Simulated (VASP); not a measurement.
# RbTeO3 (Pm-3m) in VASP: relaxation of cell and atoms with r2SCAN

Aim: the relaxation of cell and atoms of RbTeO3 with r2SCAN.

All numbers are computed with VASP 6.6.1; they aren't measurements. Logs are shortened: lines on timing, memory, paths and dates and some standing lists are left out, and cuts for length are marked.

## 1. The cell of the first run

The structure is cubic, space group Pm-3m (No. 221). The conventional cell has a = 4.125 Å, b = 4.125 Å, c = 4.125 Å, α = 90.00°, β = 90.00°, γ = 90.00°. Within 3.8 Å of Rb (site symmetry m-3m) lie 12 O at 2.92 Å and 8 Te at 3.57 Å. Within 2.7 Å of Te (site symmetry m-3m) lie 6 O at 2.06 Å. Within 2.7 Å of O (site symmetry 4/mmm) lie 2 Te at 2.06 Å.

## 2. Relaxation of cell and atoms, r2SCAN

Input file POSCAR:

```
RbTeO3
1.0
    4.1253739982      0.0000000000      0.0000000000
    0.0000000000      4.1253739982      0.0000000000
    0.0000000000      0.0000000000      4.1253739982
Rb Te O
1 1 3
Direct
    0.0000000000      0.0000000000      0.0000000000
    0.5000000000      0.5000000000      0.5000000000
    0.5000000000      0.5000000000      0.0000000000
    0.0000000000      0.5000000000      0.5000000000
    0.5000000000      0.0000000000      0.5000000000
```

Input file INCAR.step1:

```
SYSTEM = RbTeO3
PREC     = Accurate       ! precision mode
ENCUT    = 600            ! plane-wave cutoff, eV
ISMEAR   = -1             ! smearing method
SIGMA    = 0.05           ! smearing width, eV
LREAL    = .FALSE.        ! projectors in reciprocal space
LASPH    = .TRUE.         ! aspherical terms in the spheres
NELM     = 100            ! most SCF steps
GGA      = PE             ! functional
ALGO     = Normal         ! electronic algorithm
EDIFF    = 1E-4           ! SCF threshold, eV
LWAVE    = .TRUE.         ! write WAVECAR
LCHARG   = .FALSE.        ! write CHGCAR
```

Input file INCAR.step2:

```
SYSTEM = RbTeO3
PREC     = Accurate       ! precision mode
ENCUT    = 600            ! plane-wave cutoff, eV
EDIFF    = 1E-7           ! SCF threshold, eV
ISMEAR   = -1             ! smearing method
SIGMA    = 0.05           ! smearing width, eV
LREAL    = .FALSE.        ! projectors in reciprocal space
LASPH    = .TRUE.         ! aspherical terms in the spheres
NELM     = 100            ! most SCF steps
ALGO     = Normal         ! electronic algorithm
ISIF     = 3              ! what is computed and relaxed
LWAVE    = .FALSE.        ! write WAVECAR
LCHARG   = .FALSE.        ! write CHGCAR
METAGGA  = R2SCAN         ! meta-GGA
LMIXTAU  = .TRUE.       
IBRION   = 2              ! ionic algorithm
NSW      = 60             ! ionic steps
EDIFFG   = -0.01          ! ionic threshold
ISTART   = 1
```

Input file KPOINTS:

```
Automatic mesh
0
G
  6 6 6
  0 0 0
```

Potentials or basis: VASP PAW PBE potentials, release 64 (Rb_sv, Te, O).

On the command line:

```
> cat potpaw_PBE.64/Rb_sv/POTCAR potpaw_PBE.64/Te/POTCAR potpaw_PBE.64/O/POTCAR > POTCAR
> cp INCAR.step1 INCAR
> mpirun -np 1 vasp_std > vasp.out
> cp INCAR.step2 INCAR
> mpirun -np 1 vasp_std > vasp.out
```

OUTCAR:

```text
SYSTEM = RbTeO3
   PREC = Accurate
   ENCUT = 600
   EDIFF = 1E-7
   ISMEAR = -1
   LREAL = .FALSE.
   LASPH = .TRUE.
   NELM = 100
   ISIF = 3
   METAGGA = R2SCAN
   IBRION = 2
   NSW = 60
   EDIFFG = -0.01
   ISTART = 1

 ion  position               nearest neighbor table
   1  0.000  0.000  0.000-   3 2.92   4 2.92   5 2.92   4 2.92   5 2.92   3 2.92   4 2.92   4 2.92
                             3 2.92   5 2.92   5 2.92   3 2.92   2 3.57   2 3.57   2 3.57   2 3.57
   2  0.500  0.500  0.500-   3 2.06   4 2.06   5 2.06   3 2.06   5 2.06   4 2.06   1 3.57   1 3.57
                             1 3.57   1 3.57   1 3.57   1 3.57   1 3.57   1 3.57
   3  0.500  0.500  0.000-   2 2.06   2 2.06   1 2.92   1 2.92   1 2.92   1 2.92
   4  0.000  0.500  0.500-   2 2.06   2 2.06   1 2.92   1 2.92   1 2.92   1 2.92
   5  0.500  0.000  0.500-   2 2.06   2 2.06   1 2.92   1 2.92   1 2.92   1 2.92

  LATTYP: Found a simple cubic cell.
 ALAT       =     4.1253739982

  Lattice vectors:

 A1 = (   4.1253739982,   0.0000000000,   0.0000000000)
 A2 = (   0.0000000000,   4.1253739982,   0.0000000000)
 A3 = (   0.0000000000,   0.0000000000,   4.1253739982)

Analysis of symmetry for initial positions (statically):
=====================================================================
 Subroutine PRICEL returns:
 Original cell was already a primitive cell.

 Routine SETGRP: Setting up the symmetry group for a
 simple cubic supercell.

 Subroutine GETGRP returns: Found 48 space group operations
 (whereof 48 operations were pure point group operations)
 out of a pool of 48 trial point group operations.

The static configuration has the point symmetry O_h .

Analysis of symmetry for dynamics (positions and initial velocities):
=====================================================================
 Subroutine PRICEL returns:
 Original cell was already a primitive cell.

 Routine SETGRP: Setting up the symmetry group for a
 simple cubic supercell.

 Subroutine GETGRP returns: Found 48 space group operations
 (whereof 48 operations were pure point group operations)
 out of a pool of 48 trial point group operations.

The dynamic configuration has the point symmetry O_h .

 Subroutine INISYM returns: Found 48 space group operations
 (whereof 48 operations are pure point group operations),
 and found     1 'primitive' translations

----------------------------------------------------------------------------------------

                                     Primitive cell

  volume of cell :      70.2085

  direct lattice vectors                    reciprocal lattice vectors
     4.125373998  0.000000000  0.000000000     0.242402265  0.000000000  0.000000000
     0.000000000  4.125373998  0.000000000     0.000000000  0.242402265  0.000000000
     0.000000000  0.000000000  4.125373998     0.000000000  0.000000000  0.242402265

  length of vectors
     4.125373998  4.125373998  4.125373998     0.242402265  0.242402265  0.242402265

  position of ions in fractional coordinates (direct lattice)
     0.000000000  0.000000000  0.000000000
     0.500000000  0.500000000  0.500000000
     0.500000000  0.500000000  0.000000000
     0.000000000  0.500000000  0.500000000
     0.500000000  0.000000000  0.500000000

  ion indices of the primitive-cell ions
   primitive index   ion index
                 1           1
                 2           2
                 3           3
                 4           4
                 5           5

----------------------------------------------------------------------------------------

 KPOINTS: Automatic mesh

Automatic generation of k-mesh.
 Grid dimensions read from file:
 generate k-points for:    6    6    6

 Generating k-lattice:

  Cartesian coordinates                     Fractional coordinates (reciprocal lattice)
     0.040400377  0.000000000  0.000000000     0.166666667  0.000000000  0.000000000
     0.000000000  0.040400377  0.000000000     0.000000000  0.166666667  0.000000000
     0.000000000  0.000000000  0.040400377     0.000000000  0.000000000  0.166666667

  Length of vectors
     0.040400377  0.040400377  0.040400377

  Shift w.r.t. Gamma in fractional coordinates (k-lattice)
     0.000000000  0.000000000  0.000000000

 Subroutine IBZKPT returns following result:
 ===========================================

 Found     20 irreducible k-points:

 Following reciprocal coordinates:
            Coordinates               Weight
  0.000000  0.000000  0.000000      1.000000
  0.166667  0.000000  0.000000      6.000000
  0.333333  0.000000  0.000000      6.000000
  0.500000  0.000000  0.000000      3.000000
  0.166667  0.166667  0.000000     12.000000
  0.333333  0.166667  0.000000     24.000000
[... 12 lines left out ...]
  0.500000  0.500000  0.333333      6.000000
  0.500000  0.500000  0.500000      1.000000
   k-points           NKPTS =     20   k-points in BZ     NKDIM =     20   number of bands    NBANDS=     20
   number of dos      NEDOS =    301   number of ions     NIONS =      5
   total plane-waves  NPLWV =  46656
   dimension x,y,z NGX =    36 NGY =   36 NGZ =   36
   dimension x,y,z NGXF=    72 NGYF=   72 NGZF=   72
   ions per type =               1   1   3
   NGX,Y,Z   is equivalent  to a cutoff of  14.51, 14.51, 14.51 a.u.
   NGXF,Y,Z  is equivalent  to a cutoff of  29.01, 29.01, 29.01 a.u.
 SYSTEM =  RbTeO3
   PREC   = accura    normal or accurate (medium, high low for compatibility)
   ISTART =      1    job   : 0-new  1-cont  2-samecut
   ICHARG =      0    charge: 1-file 2-atom 10-const
   ISPIN  =      1    spin polarized calculation?
   LNONCOLLINEAR =      F non collinear calculations
   LSORBIT =      F    spin-orbit coupling
   LASPH  =      T    aspherical Exc in radial PAW
   ENCUT  =  600.0 eV  44.10 Ry    6.64 a.u.   8.24  8.24  8.24*2*pi/ulx,y,z
   NELM   =    100;   NELMIN=  2; NELMDL=  0     # of ELM steps
   EDIFF  = 0.1E-06   stopping-criterion for ELM
   LREAL  =      F    real-space projection
   EDIFFG = -.1E-01   stopping-criterion for IOM
   NSW    =     60    number of steps for IOM
   IBRION =      2    ionic relax: 0-MD 1-quasi-New 2-CG
   NFREE  =      1    steps in history (QN), initial steepest desc. (CG)
   ISIF   =      3    stress and relaxation
   ISYM   =      2    0-nonsym 1-usesym 2-fastsym
   POTIM  = 0.5000    time-step for ionic-motion
   TEBEG  =    0.0;   TEEND  =   0.0 temperature during run
   PSTRESS=    0.0 pullay stress
   NELECT =      33.0000    total number of electrons
   NUPDOWN=      -1.0000    fix difference up-down
   EMIN   =  10.00;   EMAX   =-10.00  energy-range for DOS
   EFERMI =   0.00;   METHOD = LEGACY
   ISMEAR =    -1;   SIGMA  =   0.05  broadening in eV -4-tet -1-fermi 0-gaus
   EFERMI_NEDOS =   21; number of points for ismear=-14 and -15
   IALGO  =     38    algorithm
   IMIX   =      4    mixing-type and parameters
     AMIX     =   0.40;   BMIX     =  1.00
     AMIX_MAG =   1.60;   BMIX_MAG =  1.00
  volume/ion in A,a.u.               =      14.04        94.76
  Fermi-wavevector in a.u.,A,eV,Ry     =   1.272866  2.405369 22.044007  1.620189
  Thomas-Fermi vector in A             =   2.405721
   LORBIT       =      0    0 simple, 1 ext, 2 COOP (PROOUT), +10 PAW based schemes
   METAGGA = R2SCAN    functional components
   LHFCALC =     F    Hartree Fock is set to
   AEXX    =    0.0000 exact exchange contribution
   IVDW    =     0    specifies the selected vdW correction
   LEPSILON=     F    determine dielectric tensor
   LRPA    =     F    only Hartree local field effects (RPA)
 conjugate gradient relaxation of ions
 non-spin polarized calculation
  energy-cutoff  :      600.00
  volume of cell :       70.21
 maximum number of plane-waves:      2364
 NGX is ok and might be reduce to    36
   NGX = 17   NGY = 17   NGZ = 17

--------------------------------------- Ionic step        1  -------------------------------------------

 number of electron      32.9999987 magnetization

 Free energy of the ion-electron system (eV)
  ---------------------------------------------------
  ext. energy  EPLUGINS =         0.00000000
  ---------------------------------------------------
  free energy    TOTEN  =       -63.75364859 eV

  energy without entropy =      -63.74203719  energy(sigma->0) =      -63.74784289

------------------------ aborting loop because EDIFF is reached ----------------------------------------

  FORCE on cell =-STRESS in cart. coord.  units (eV):
  Direction    XX          YY          ZZ          XY          YZ          ZX
  --------------------------------------------------------------------------------------
  -------------------------------------------------------------------------------------
  Total       -0.2507236     -0.2507236     -0.2507236      0.0000000     -0.0000000      0.0000000
  in kB       -5.7215775     -5.7215775     -5.7215775      0.0000000     -0.0000000      0.0000000
  external PRESSURE =      -5.7215775 kB  Pullay stress =       0.0000000 kB
[... 63 lines left out ...]
  energy  without entropy=      -63.7422638580  energy(sigma->0) =      -63.74806772

--------------------------------------- Ionic step        3  -------------------------------------------

 number of electron      32.9999987 magnetization

 Free energy of the ion-electron system (eV)
  ---------------------------------------------------
  ext. energy  EPLUGINS =         0.00000000
  ---------------------------------------------------
  free energy    TOTEN  =       -63.75418037 eV

  energy without entropy =      -63.74257062  energy(sigma->0) =      -63.74837550

 E-fermi :   4.6356     XC(G=0): -11.1657

 val. band max:        4.6037087993   @ k =   0.5000   0.0000   0.0000
 cond. band min:       4.8507485428   @ k =   0.5000   0.1667   0.0000
 fundamental gap:      0.2470397435
 Fermi energy:         4.6355976514

 k-point     1 :       0.0000    0.0000    0.0000
  band No.  band energies     occupation
      1     -21.1394      2.00000
      2     -16.6307      2.00000
      3     -13.9459      2.00000
      4     -13.9459      2.00000
      5      -5.1358      2.00000
      6      -5.1358      2.00000
[... 12 lines left out ...]
     19      11.7117      0.00000
[... 468 lines left out ...]
  FREE ENERGIE OF THE ION-ELECTRON SYSTEM (eV)
  ---------------------------------------------------
  free  energy   TOTEN  =       -63.7541803726 eV

  energy  without entropy=      -63.7425706209  energy(sigma->0) =      -63.74837550

 reached required accuracy - stopping structural energy minimisation
```

Wall time 4 min (1 thread of AMD EPYC 9R45 (Zen 5), shared host); peak memory 0.23 GiB.

What came out:

```yaml
Free_energy: -63.7542 eV
Relaxed_volume: 13.98 Å³/atom
Relaxed_cell: a = 4.120 Å, b = 4.120 Å, c = 4.120 Å, α = 90.00°, β = 90.00°, γ = 90.00°
Space_group_after_relaxing_to_0.1_Å: Pm-3m (No. 221)
Energy_gained_by_relaxing: 0.1 meV/atom
Ionic_steps: 3
Pressure_after_relaxing: 0.0 GPa
Band_gap_on_the_k_mesh: zero (an odd number of electrons rules out a gap without spin polarisation)
```

The path:
```
step  energy change (eV)  largest force (eV/Å)  pressure (GPa)  volume (Å³)
   1              0.0000                0.0000           -0.57        70.21
   2             -0.0002                0.0000            0.46        69.70
   3             -0.0005                0.0000            0.01        69.92
```

Final structure:
```
Rb Te O
1.0
     4.11965    0.00000    0.00000
     0.00000    4.11965    0.00000
     0.00000    0.00000    4.11965
Rb Te O
1 1 3
Direct
  0.00000 0.00000 0.00000
  0.50000 0.50000 0.50000
  0.50000 0.50000 0.00000
  0.00000 0.50000 0.50000
  0.50000 0.00000 0.50000
```

Levels at points of the mesh, in eV from the Fermi level:
```csv
k point,band 12,band 13,band 14,band 15,band 16,band 17,band 18,band 19,band 20
"(0.00, 0.00, 0.00)",-2.48,-2.48,-2.48,-2.20,-2.20,-2.20,7.08,7.08,7.17
"(0.50, 0.00, 0.00)",-2.87,-2.64,-2.64,-2.62,-2.62,-0.03,4.89,8.15,8.15
"(0.50, 0.50, 0.00)",-3.07,-3.07,-2.92,-2.92,-1.50,2.32,3.73,3.73,7.40
"(0.50, 0.50, 0.50)",-3.36,-3.36,-1.47,-1.47,-1.47,2.28,2.28,2.28,4.49
```

Caveat: the PAW data sets were made with another functional, which shifts forces and pressure a little; spin-orbit coupling is left out, which moves the levels of the heavy elements; an odd number of electrons without spin polarisation forces a metal; a magnetic or distorted state may lie lower.

The gap in the log of VASP goes by the Fermi energy; the results here count the filled bands.